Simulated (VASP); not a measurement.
# ZnH8Cl2O4 in VASP: further runs, part 2 of 2

VASP 6.6.1. Earlier steps stand in the parts before.

**4. Single point, LDA**

File INCAR:

```
SYSTEM = ZnH8Cl2O4
PREC = Accurate
ENCUT = 520
EDIFF = 1E-6
ISMEAR = -1
SIGMA = 0.05
LREAL = Auto
LASPH = .TRUE.
NELM = 60
ALGO = Normal
ISIF = 2
LWAVE = .FALSE.
LCHARG = .FALSE.
NBANDS = 42
```

File KPOINTS:

```
regular mesh
0
G
  1 1 1
  0 0 0
```

File POSCAR:

```
ZnH8Cl2O4
1.0
    6.2299620000      0.0000000000      0.0000000000
    0.0000000000      6.2299620000      0.0000000000
    0.0000000000      0.0000000000      6.2299620000
O H Zn Cl
4 8 1 2
Direct
    0.6421066453      0.2839022132      0.1627136731
    0.2962136848      0.1306107485      0.4833416319
    0.3485575032      0.5879811145      0.2698411323
    1.0437944886      0.3779477307      0.0796152529
    0.7472597746      0.2811253102      0.2764864376
    0.6234066917      0.2875137922     -0.0070947463
    0.2735971744      0.0016372492      0.4039832025
    0.3243840011      0.0465973950      0.6388000440
    0.3543520811      0.7246753672      0.1794713997
    0.2295680134      0.4956852064      0.1945437227
    1.1381449839      0.4135498740     -0.0651849883
    1.0290431948      0.2282036391      0.1122478757
    0.4381567656      0.3697614849      0.4326511141
    0.2747047253      0.9675500428     -0.0387803328
    0.6386876838      0.4727797698      0.7063285458
```

Potentials or basis: VASP PAW LDA potentials, release 64 (O, H, Zn, Cl).

The run is started by

```bash
$ cat potpaw_LDA.64/O/POTCAR potpaw_LDA.64/H/POTCAR potpaw_LDA.64/Zn/POTCAR potpaw_LDA.64/Cl/POTCAR > POTCAR
$ mpirun -np 1 vasp_gam > vasp.out
```

OUTCAR:

```text
SYSTEM = ZnH8Cl2O4
   PREC = Accurate
   ENCUT = 520
   EDIFF = 1E-6
   ISMEAR = -1
   LREAL = Auto
   LASPH = .TRUE.
   NELM = 60
   ISIF = 2

 ion  position               nearest neighbor table
   1  0.642  0.284  0.163-   5 0.97   6 1.06  13 2.17
   2  0.296  0.131  0.483-   7 0.95   8 1.11  13 1.76
   3  0.349  0.588  0.270-   9 1.02  10 1.05  13 1.79
   4  0.044  0.378  0.080-  12 0.96  11 1.10
   5  0.747  0.281  0.276-   1 0.97
   6  0.623  0.288  0.993-   1 1.06
   7  0.274  0.002  0.404-   2 0.95
   8  0.324  0.047  0.639-   2 1.11
   9  0.354  0.725  0.179-   3 1.02
  10  0.230  0.496  0.195-   3 1.05
  11  0.138  0.414  0.935-   4 1.10
  12  0.029  0.228  0.112-   4 0.96
  13  0.438  0.370  0.433-   2 1.76   3 1.79   1 2.17  15 2.21
  14  0.275  0.968  0.961-
  15  0.639  0.473  0.706-  13 2.21

  LATTYP: Found a simple cubic cell.
 ALAT       =     6.2299620000

  Lattice vectors:

 A1 = (   6.2299620000,   0.0000000000,   0.0000000000)
 A2 = (   0.0000000000,   6.2299620000,   0.0000000000)
 A3 = (   0.0000000000,   0.0000000000,   6.2299620000)

Analysis of symmetry for initial positions (statically):
=====================================================================
 Subroutine PRICEL returns:
 Original cell was already a primitive cell.

 Routine SETGRP: Setting up the symmetry group for a
 simple cubic supercell.

 Subroutine GETGRP returns: Found  1 space group operations
 (whereof  1 operations were pure point group operations)
 out of a pool of 48 trial point group operations.

The static configuration has the point symmetry C_1 .

Analysis of symmetry for dynamics (positions and initial velocities):
=====================================================================
 Subroutine PRICEL returns:
 Original cell was already a primitive cell.

 Routine SETGRP: Setting up the symmetry group for a
 simple cubic supercell.

 Subroutine GETGRP returns: Found  1 space group operations
 (whereof  1 operations were pure point group operations)
 out of a pool of 48 trial point group operations.

The dynamic configuration has the point symmetry C_1 .

 Subroutine INISYM returns: Found  1 space group operations
 (whereof  1 operations are pure point group operations),
 and found     1 'primitive' translations

----------------------------------------------------------------------------------------

                                     Primitive cell

  volume of cell :     241.7999

  direct lattice vectors                    reciprocal lattice vectors
     6.229962000  0.000000000  0.000000000     0.160514623  0.000000000  0.000000000
     0.000000000  6.229962000  0.000000000     0.000000000  0.160514623  0.000000000
     0.000000000  0.000000000  6.229962000     0.000000000  0.000000000  0.160514623

  length of vectors
     6.229962000  6.229962000  6.229962000     0.160514623  0.160514623  0.160514623
[... 65 lines left out ...]
   k-points           NKPTS =      1   k-points in BZ     NKDIM =      1   number of bands    NBANDS=     42
   number of dos      NEDOS =    301   number of ions     NIONS =     15
   total plane-waves  NPLWV = 110592
   dimension x,y,z NGX =    48 NGY =   48 NGZ =   48
   dimension x,y,z NGXF=    96 NGYF=   96 NGZF=   96
   ions per type =               4   8   1   2
   NGX,Y,Z   is equivalent  to a cutoff of  12.81, 12.81, 12.81 a.u.
   NGXF,Y,Z  is equivalent  to a cutoff of  25.62, 25.62, 25.62 a.u.
 SYSTEM =  ZnH8Cl2O4
   PREC   = accura    normal or accurate (medium, high low for compatibility)
   ISTART =      0    job   : 0-new  1-cont  2-samecut
   ICHARG =      2    charge: 1-file 2-atom 10-const
   ISPIN  =      1    spin polarized calculation?
   LNONCOLLINEAR =      F non collinear calculations
   LSORBIT =      F    spin-orbit coupling
   LASPH  =      T    aspherical Exc in radial PAW
   ENCUT  =  520.0 eV  38.22 Ry    6.18 a.u.  11.58 11.58 11.58*2*pi/ulx,y,z
   NELM   =     60;   NELMIN=  2; NELMDL= -5     # of ELM steps
   EDIFF  = 0.1E-05   stopping-criterion for ELM
   LREAL  =      T    real-space projection
   EDIFFG = 0.1E-04   stopping-criterion for IOM
   NSW    =      0    number of steps for IOM
   IBRION =     -1    ionic relax: 0-MD 1-quasi-New 2-CG
   NFREE  =      0    steps in history (QN), initial steepest desc. (CG)
   ISIF   =      2    stress and relaxation
   ISYM   =      2    0-nonsym 1-usesym 2-fastsym
   POTIM  = 0.5000    time-step for ionic-motion
   TEBEG  =    0.0;   TEEND  =   0.0 temperature during run
   PSTRESS=    0.0 pullay stress
   NELECT =      58.0000    total number of electrons
   NUPDOWN=      -1.0000    fix difference up-down
   EMIN   =  10.00;   EMAX   =-10.00  energy-range for DOS
   EFERMI =   0.00;   METHOD = LEGACY
   ISMEAR =    -1;   SIGMA  =   0.05  broadening in eV -4-tet -1-fermi 0-gaus
   EFERMI_NEDOS =   21; number of points for ismear=-14 and -15
   IALGO  =     38    algorithm
   IMIX   =      4    mixing-type and parameters
     AMIX     =   0.40;   BMIX     =  1.00
     AMIX_MAG =   1.60;   BMIX_MAG =  1.00
  volume/ion in A,a.u.               =      16.12       108.78
  Fermi-wavevector in a.u.,A,eV,Ry     =   1.017182  1.922196 14.077400  1.034660
  Thomas-Fermi vector in A             =   2.150568
   LORBIT       =      0    0 simple, 1 ext, 2 COOP (PROOUT), +10 PAW based schemes
   GGA     = CA    functional components
   LHFCALC =     F    Hartree Fock is set to
   AEXX    =    0.0000 exact exchange contribution
   IVDW    =     0    specifies the selected vdW correction
   LEPSILON=     F    determine dielectric tensor
   LRPA    =     F    only Hartree local field effects (RPA)
 non-spin polarized calculation
  energy-cutoff  :      520.00
  volume of cell :      241.80
 maximum number of plane-waves:      3310
 NGX is ok and might be reduce to    48
   NGX = 23   NGY = 23   NGZ = 23

 number of electron      57.9999999 magnetization

 Free energy of the ion-electron system (eV)
  ---------------------------------------------------
  ext. energy  EPLUGINS =         0.00000000
  ---------------------------------------------------
  free energy    TOTEN  =       -68.32932197 eV

  energy without entropy =      -68.32932197  energy(sigma->0) =      -68.32932197

 E-fermi :  -1.8017     XC(G=0):  -6.8417

 val. band max:       -3.0365376582   @ k =   0.0000   0.0000   0.0000
 cond. band min:       0.2722698518   @ k =   0.0000   0.0000   0.0000
 fundamental gap:      3.3088075100
 Fermi energy:        -1.8017389411

 k-point     1 :       0.0000    0.0000    0.0000
  band No.  band energies     occupation
      1     -23.4584      2.00000
      2     -22.5936      2.00000
      3     -21.8602      2.00000
      4     -21.3536      2.00000
      5     -16.0282      2.00000
      6     -15.0475      2.00000
[... 33 lines left out ...]
     40       6.0815      0.00000
     41       6.4073      0.00000
 [bands above 41 left out]

------------------------ aborting loop because EDIFF is reached ----------------------------------------

  FORCE on cell =-STRESS in cart. coord.  units (eV):
  Direction    XX          YY          ZZ          XY          YZ          ZX
  --------------------------------------------------------------------------------------
  -------------------------------------------------------------------------------------
  Total        2.6051371      3.6624259    -10.0791257     -0.7503971      2.6420489      1.5025303
  in kB       17.2617561     24.2673995    -66.7847416     -4.9721649     17.5063350      9.9558333
  external PRESSURE =      -8.4185287 kB  Pullay stress =       0.0000000 kB

 VOLUME and BASIS-vectors are now :
 -----------------------------------------------------------------------------
  energy-cutoff  :      520.00
  volume of cell :      241.80
      direct lattice vectors                 reciprocal lattice vectors
     6.229962000  0.000000000  0.000000000     0.160514623  0.000000000  0.000000000
     0.000000000  6.229962000  0.000000000     0.000000000  0.160514623  0.000000000
     0.000000000  0.000000000  6.229962000     0.000000000  0.000000000  0.160514623

 POSITION                                       TOTAL-FORCE (eV/Angst)
 -----------------------------------------------------------------------------------
      4.00030      1.76870      1.01370        -2.500674     -0.710173     -0.198766
      1.84540      0.81370      3.01120        -0.592164     -2.739473      4.115250
      2.17150      3.66310      1.68110        -1.818303      1.367148     -1.469921
      0.27284      2.35460      0.49600         2.320540      3.269711     -2.458128
      4.65540      1.75140      1.72250         1.321248      0.026086     -1.354025
      3.88380      1.79120      6.18576         1.319273      0.247066      2.293885
      1.70450      0.01020      2.51680        -0.242620     -0.796256     -1.835497
      2.02090      0.29030      3.97970        -0.566026      1.719110     -1.053094
      2.20760      4.51470      1.11810         0.275029     -0.341682      0.027881
      1.43020      3.08810      1.21200        -0.312860      0.690235      0.000781
      0.86064      2.57640      5.82386        -2.192508     -1.627394      2.843686
      0.18094      1.42170      0.69930         0.600572     -1.435486     -0.855730
      2.72970      2.30360      2.69540         2.604018      0.968669      0.295574
      1.71140      6.02780      5.98836         0.154967     -0.450252     -0.256594
      3.97900      2.94540      4.40040        -0.370493     -0.187310     -0.095301
 -----------------------------------------------------------------------------------
    total drift:                               -0.001018     -0.002449     -0.003240

  FREE ENERGIE OF THE ION-ELECTRON SYSTEM (eV)
  ---------------------------------------------------
  free  energy   TOTEN  =       -68.3293219690 eV

  energy  without entropy=      -68.3293219690  energy(sigma->0) =      -68.32932197
```

Run time: 30 s. Hardware: 1 thread of AMD EPYC 7R43 (Zen 3), shared host; peak memory 0.21 GiB.

Results:

```yaml
Free_energy: -68.3293 eV
Pressure: -0.8 GPa
Largest_force: 4.979 eV/Å
```

Forces on the atoms (eV/Å):
```
O   -2.501 -0.710 -0.199
O   -0.592 -2.739  4.115
O   -1.818  1.367 -1.470
O    2.321  3.270 -2.458
H    1.321  0.026 -1.354
H    1.319  0.247  2.294
H   -0.243 -0.796 -1.835
H   -0.566  1.719 -1.053
H    0.275 -0.342  0.028
H   -0.313  0.690  0.001
H   -2.193 -1.627  2.844
H    0.601 -1.435 -0.856
Zn   2.604  0.969  0.296
Cl   0.155 -0.450 -0.257
Cl  -0.370 -0.187 -0.095
```

Caveat: the k points lie up to 1.01 Å⁻¹ apart.

**5. Molecular dynamics, LDA**

File INCAR:

```
SYSTEM = ZnH8Cl2O4
PREC = Accurate
ENCUT = 520
EDIFF = 1E-5
ISMEAR = -1
SIGMA = 0.05
LREAL = Auto
LASPH = .True.
NELM = 100
ALGO = Normal
ISIF = 2
LWAVE = .False.
LCHARG = .True.
GGA = CA
NBANDS = 42
IBRION = 0
NSW = 40
POTIM = 0.5
TEBEG = 1500.0
TEEND = 1500.0
ISYM = 0
NELMIN = 4
RANDOM_SEED = 729447 0 0
MDALGO = 3
LANGEVIN_GAMMA = 20 20 20 20
```

File KPOINTS:

```
regular mesh
0
Gamma
  1 1 1
  0 0 0
```

File POSCAR:

```
ZnH8Cl2O4
1.0
    6.2299620000      0.0000000000      0.0000000000
    0.0000000000      6.2299620000      0.0000000000
    0.0000000000      0.0000000000      6.2299620000
O H Zn Cl
4 8 1 2
Direct
    0.6401020300      0.2412108000      0.2746307500
    0.2981740700      0.0493113800      0.5324514100
    0.0960325000      0.6320481900      0.4708800200
    1.0571622100      0.4084034500      0.0917879300
    0.7010399800      0.3547039400      0.1791022000
    0.5638837600      0.1226048400      0.1839414600
    0.3187537200     -0.0369757200      0.3918967200
    0.2950680200     -0.0573853600      0.6483600000
   -0.0145609600      0.7452951600      0.4546286800
    0.0866049900      0.5558313200      0.3299741900
    1.1497981400      0.4781546900     -0.0166867200
    1.1151462600      0.2607358900      0.0928249000
    0.4842306900      0.2952220300      0.5290811200
    0.3964836400      0.8885950500      0.1108436800
    0.5076022500      0.4995845500      0.7914260500
```

Potentials or basis: VASP PAW LDA potentials, release 64 (O, H, Zn, Cl).

The run is started by

```bash
$ cat potpaw_LDA.64/O/POTCAR potpaw_LDA.64/H/POTCAR potpaw_LDA.64/Zn/POTCAR potpaw_LDA.64/Cl/POTCAR > POTCAR
$ mpirun -np 1 vasp_gam > vasp.out
```

OUTCAR:

```text
SYSTEM = ZnH8Cl2O4
   PREC = Accurate
   ENCUT = 520
   EDIFF = 1E-5
   ISMEAR = -1
   LREAL = Auto
   LASPH = .True.
   NELM = 100
   ISIF = 2
   GGA = CA
   IBRION = 0
   NSW = 40
   POTIM = 0.5
   TEBEG = 1500.0
   ISYM = 0
   NELMIN = 4

 ion  position               nearest neighbor table
   1  0.640  0.241  0.275-   5 1.00   6 1.04  13 1.89
   2  0.298  0.049  0.532-   8 0.98   7 1.04  13 1.92
   3  0.096  0.632  0.471-   9 0.99  10 1.00
   4  0.057  0.408  0.092-  12 0.99  11 0.99
   5  0.701  0.355  0.179-   1 1.00
   6  0.564  0.123  0.184-   1 1.04
   7  0.319  0.963  0.392-   2 1.04
   8  0.295  0.943  0.648-   2 0.98
   9  0.985  0.745  0.455-   3 0.99
  10  0.087  0.556  0.330-   3 1.00
  11  0.150  0.478  0.983-   4 0.99
  12  0.115  0.261  0.093-   4 0.99
  13  0.484  0.295  0.529-   1 1.89   2 1.92  15 2.08
  14  0.396  0.889  0.111-
  15  0.508  0.500  0.791-  13 2.08

IMPORTANT INFORMATION: All symmetrisations will be switched off!
NOSYMM: (Re-)initialisation of all symmetry stuff for point group C_1.

----------------------------------------------------------------------------------------

                                     Primitive cell
[... 316 lines left out ...]

[... ionic steps 4 to 37 ...]

--------------------------------------- Ionic step       38  -------------------------------------------

 number of electron      57.9999986 magnetization

------------------------ aborting loop because EDIFF is reached ----------------------------------------
[... 113 lines left out ...]
--------------------------------------- Ionic step       40  -------------------------------------------

 number of electron      57.9999986 magnetization

 Free energy of the ion-electron system (eV)
  ---------------------------------------------------
  ext. energy  EPLUGINS =         0.00000000
  ---------------------------------------------------
  free energy    TOTEN  =       -69.38646717 eV

  energy without entropy =      -69.38646717  energy(sigma->0) =      -69.38646717

 E-fermi :  -1.9021     XC(G=0):  -6.8950

 val. band max:       -3.1090991884   @ k =   0.0000   0.0000   0.0000
 cond. band min:       0.2790494585   @ k =   0.0000   0.0000   0.0000
 fundamental gap:      3.3881486469
 Fermi energy:        -1.9021336412

 k-point     1 :       0.0000    0.0000    0.0000
  band No.  band energies     occupation
      1     -22.9177      2.00000
      2     -22.6762      2.00000
      3     -22.0735      2.00000
      4     -20.6446      2.00000
      5     -17.1294      2.00000
      6     -15.4207      2.00000
[... 33 lines left out ...]
     40       6.2807      0.00000
     41       6.4604      0.00000
 [bands above 41 left out]

------------------------ aborting loop because EDIFF is reached ----------------------------------------

  FORCE on cell =-STRESS in cart. coord.  units (eV):
  Direction    XX          YY          ZZ          XY          YZ          ZX
  --------------------------------------------------------------------------------------
  -------------------------------------------------------------------------------------
  Total       -1.3966374     -0.7077289     -1.1763881      0.1006099      1.4599700     -2.2246577
  in kB       -9.2541824     -4.6894437     -7.7948006      0.6666458      9.6738273    -14.7406826
  external PRESSURE =      -7.2461422 kB  Pullay stress =       0.0000000 kB
[... 36 lines left out ...]
  ENERGY OF THE ELECTRON-ION-THERMOSTAT SYSTEM (eV)
  ---------------------------------------------------
% ion-electron   TOTEN  =       -69.386467  see above
  kinetic energy EKIN   =         2.565904
  kin. lattice  EKIN_LAT=         0.000000  (temperature 1323.37 K)
  nose potential ES     =         0.000000
  nose kinetic   EPS    =         0.000000
  ---------------------------------------------------
  total energy   ETOTAL =       -66.820563 eV
```

OSZICAR:

```text
N       E                     dE             d eps       ncg     rms          rms(c)
DAV:   1     0.569054339570E+03    0.56905E+03   -0.28747E+04    84   0.132E+03
DAV:   2     0.103756006460E+02   -0.55868E+03   -0.53005E+03    92   0.334E+02
[... 285 lines left out ...]
DAV:   1    -0.693838444041E+02    0.43742E-01   -0.72250E-02    84   0.286E+00    0.185E-01
DAV:   2    -0.693865377945E+02   -0.26934E-02   -0.31141E-02    96   0.979E-01    0.103E-01
DAV:   3    -0.693865001770E+02    0.37618E-04   -0.52427E-04   112   0.148E-01    0.712E-02
DAV:   4    -0.693864691995E+02    0.30978E-04   -0.17082E-04   112   0.100E-01    0.345E-02
DAV:   5    -0.693864671691E+02    0.20303E-05   -0.41090E-05    88   0.356E-02
     40 T=  1323. E= -.66820563E+02 F= -.69386467E+02 E0= -.69386467E+02  EK= 0.25659E+01 SP= 0.00E+00 SK= 0.00E+00
```

It took 7.5 min on 1 thread of AMD EPYC 7R43 (Zen 3), shared host; peak memory 0.23 GiB.

Step by step:
```csv
step,potential energy change (eV),largest force (eV/Å),pressure (GPa),volume (Å³),temperature (K)
1,0.0000,0.8361,-1.42,241.80,1439
2,0.0255,1.5630,-1.40,241.80,1364
3,0.0735,2.1618,-1.41,241.80,1372
4,0.1366,2.6568,-1.45,241.80,1364
5,0.1850,2.8183,-1.38,241.80,1335
6,0.2343,2.9716,-1.38,241.80,1270
7,0.2662,2.9792,-1.37,241.80,1204
8,0.2748,2.8290,-1.36,241.80,1259
9,0.2722,2.4636,-1.22,241.80,1304
10,0.2724,1.9148,-1.05,241.80,1353
11,0.2778,1.3174,-0.85,241.80,1374
12,0.3133,1.4150,-0.69,241.80,1330
13,0.3841,1.8111,-0.60,241.80,1375
14,0.4840,2.5862,-0.57,241.80,1437
15,0.5951,3.1953,-0.67,241.80,1429
16,0.6987,3.5005,-0.78,241.80,1366
17,0.7591,2.9392,-0.92,241.80,1322
18,0.7886,2.4220,-1.21,241.80,1301
19,0.8023,2.3809,-1.36,241.80,1263
20,0.8220,2.1577,-1.47,241.80,1235
21,0.8613,2.1032,-1.55,241.80,1256
22,0.9163,2.3776,-1.53,241.80,1234
23,0.9613,2.7736,-1.45,241.80,1143
24,0.9808,2.8883,-1.34,241.80,1125
25,0.9828,2.9052,-1.13,241.80,1157
26,0.9700,2.8290,-0.81,241.80,1199
27,0.9418,2.4910,-0.52,241.80,1264
28,0.9068,2.1349,-0.14,241.80,1314
29,0.8799,2.1237,0.37,241.80,1365
30,0.8979,2.1263,0.91,241.80,1369
31,0.9634,2.6348,1.57,241.80,1326
32,1.0750,3.9673,2.11,241.80,1306
33,1.1747,4.8888,2.42,241.80,1365
34,1.2296,5.4150,2.47,241.80,1418
35,1.1904,5.0316,2.10,241.80,1423
36,1.0798,3.8003,1.48,241.80,1414
37,0.9721,2.5600,0.81,241.80,1403
38,0.9155,2.0380,0.16,241.80,1390
39,0.9195,2.0876,-0.38,241.80,1365
40,0.9606,2.2385,-0.72,241.80,1323
```

Caveat: the k points lie up to 1.01 Å⁻¹ apart.

**6. Summary**

| task | cell | pressure (GPa) | largest force (eV/Å) |
| --- | --- | --- | --- |
| single point | as given, atomic positions A | -0.3 | 2.10 |
| single point | as given, atomic positions B | 0.5 | 4.77 |
| single point | as given, atomic positions C | -0.8 | 4.98 |
| molecular dynamics | as given, atomic positions D | - | - |

Alike in all rows: level LDA; potentials or basis VASP PAW LDA potentials, release 64 (O, H, Zn, Cl); no spin polarisation; k mesh 1 × 1 × 1; cutoff (eV) 520; smearing fermi-dirac 0.05 eV.

Caveats: all runs use coarse meshes.

Total energies depend on the potentials used, so only differences within one code and one set of settings carry meaning.
